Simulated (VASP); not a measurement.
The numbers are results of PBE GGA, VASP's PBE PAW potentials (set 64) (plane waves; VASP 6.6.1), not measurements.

Input for VASP

### INCAR
```
SYSTEM = BN(110) slab
PREC = Normal; ENCUT = 450; LREAL = F
LASPH = T
EDIFF = 1E-6; NELM = 100; NELMIN = 4
ALGO = Normal
ISMEAR = 0; SIGMA = 0.05
GGA = PE
LWAVE = F; LCHARG = F; LORBIT = 11
LVHAR = T
DIPOL = 0.5 0.5 0.5
LDIPOL = T; IDIPOL = 3
```

**POSCAR**
```
BN(110) slab
1
    3.6253959276     0.0000000000     0.0000000000
    0.0000000000     2.5635420309     0.0000000000
    0.0000000000     0.0000000000    25.2973047528
B N
8 8
Direct
  0.9525178336   0.0000000000   0.6688960644
  0.5017822244   0.5000000000   0.6290850408
  0.0030013133   0.0000000000   0.5755959247
  0.5052303760   0.5000000000   0.5255292056
  0.0052303760   0.0000000000   0.4744707944
  0.5030013133   0.5000000000   0.4244040753
  0.0017822244   0.0000000000   0.3709149592
  0.4525178336   0.5000000000   0.3311039356
  0.2590455488   0.0000000000   0.6281137749
  0.7691555586   0.5000000000   0.6774550950
  0.2553081121   0.0000000000   0.5254826489
  0.7539590333   0.5000000000   0.5760178204
  0.2539590333   0.0000000000   0.4239821796
  0.7553081121   0.5000000000   0.4745173511
  0.2691555586   0.0000000000   0.3225449050
  0.7590455488   0.5000000000   0.3718862251
```

KPOINTS:
```
Automatic mesh
0
Gamma
6 8 1
0 0 0
```

POTCAR, in this order: B N (PBE.64 set). Program: vasp_std. Read from the step before: WAVECAR.

Output

### OSZICAR
```
       N       E                     dE             d eps       ncg     rms          rms(c)
DAV:   1    -0.136405296546E+03   -0.13641E+03   -0.45219E-06  1864   0.157E-02    0.242E-03
DAV:   2    -0.136405296517E+03    0.28372E-07   -0.10718E-06  1311   0.683E-03    0.160E-03
DAV:   3    -0.136405296484E+03    0.33434E-07   -0.24999E-07  1306   0.401E-03    0.895E-04
DAV:   4    -0.136405296492E+03   -0.84965E-08   -0.13503E-07  1262   0.236E-03
   1 F= -.13640530E+03 E0= -.13640530E+03  d E =-.163394E-10
```

OUTCAR:
```
------------------------ aborting loop because EDIFF is reached ----------------------------------------
  FORCE on cell =-STRESS in cart. coord.  units (eV):
  Direction    XX          YY          ZZ          XY          YZ          ZX
  --------------------------------------------------------------------------------------
  Total        1.4667662     -3.4955935     -1.3823170      0.0000000      0.0000000      0.0000000
  in kB        9.9954265    -23.8210757     -9.4199391      0.0000000      0.0000000      0.0000000
  external PRESSURE =      -7.7485294 kB  Pullay stress =       0.0000000 kB
  volume of cell :      235.11
      direct lattice vectors                 reciprocal lattice vectors
     3.625395928  0.000000000  0.000000000     0.275831942  0.000000000  0.000000000
     0.000000000  2.563542031  0.000000000     0.000000000  0.390085276  0.000000000
     0.000000000  0.000000000 25.297304753     0.000000000  0.000000000  0.039529903
 POSITION                                       TOTAL-FORCE (eV/Angst)
 -----------------------------------------------------------------------------------
      3.45325      0.00000     16.92127         0.010748      0.000000     -0.013349
      1.81916      1.28177     15.91416         0.005980      0.000000     -0.013877
      0.01088      0.00000     14.56103        -0.016901      0.000000      0.004419
      1.83166      1.28177     13.29447        -0.000207      0.000000     -0.006331
      0.01896      0.00000     12.00283        -0.000207      0.000000      0.006331
      1.82358      1.28177     10.73628        -0.016901      0.000000     -0.004419
      0.00646      0.00000      9.38315         0.005980      0.000000      0.013877
      1.64056      1.28177      8.37604         0.010748      0.000000      0.013349
      0.93914      0.00000     15.88959         0.011468      0.000000     -0.002956
      2.78849      1.28177     17.13779         0.007914      0.000000     -0.019330
      0.92559      0.00000     13.29329        -0.005493      0.000000     -0.000898
      2.73340      1.28177     14.57170        -0.013511      0.000000     -0.000668
      0.92070      0.00000     10.72561        -0.013511      0.000000      0.000668
      2.73829      1.28177     12.00401        -0.005493      0.000000      0.000898
      0.97580      0.00000      8.15952         0.007914      0.000000      0.019330
      2.75184      1.28177      9.40772         0.011468      0.000000      0.002956
 -----------------------------------------------------------------------------------
    total drift:                                0.005431      0.000000      0.000017
  FREE ENERGIE OF THE ION-ELECTRON SYSTEM (eV)
  ---------------------------------------------------
  free  energy   TOTEN  =      -136.4052964924 eV

  energy  without entropy=     -136.4052964924  energy(sigma->0) =     -136.40529649

 total charge

# of ion       s       p       d       tot
------------------------------------------
    1        0.733   1.316   0.000   2.050
    2        0.669   1.322   0.000   1.991
    3        0.671   1.327   0.000   1.997
    4        0.675   1.347   0.000   2.022
    5        0.675   1.347   0.000   2.022
    6        0.671   1.327   0.000   1.997
    7        0.669   1.322   0.000   1.991
    8        0.733   1.316   0.000   2.050
    9        1.224   2.740   0.000   3.964
   10        1.230   2.714   0.000   3.944
   11        1.218   2.739   0.000   3.957
   12        1.219   2.727   0.000   3.946
   13        1.219   2.727   0.000   3.946
   14        1.218   2.739   0.000   3.957
   15        1.230   2.714   0.000   3.944
   16        1.224   2.740   0.000   3.964
--------------------------------------------------
tot         15.279  32.464   0.000  47.743
```
(Selected blocks of OUTCAR.)

At this cut-off the stress carries a Pulay error, which pulls relaxed volumes low.

The cell is a thin slab with vacuum, built from BN (zinc blende): (110) face.
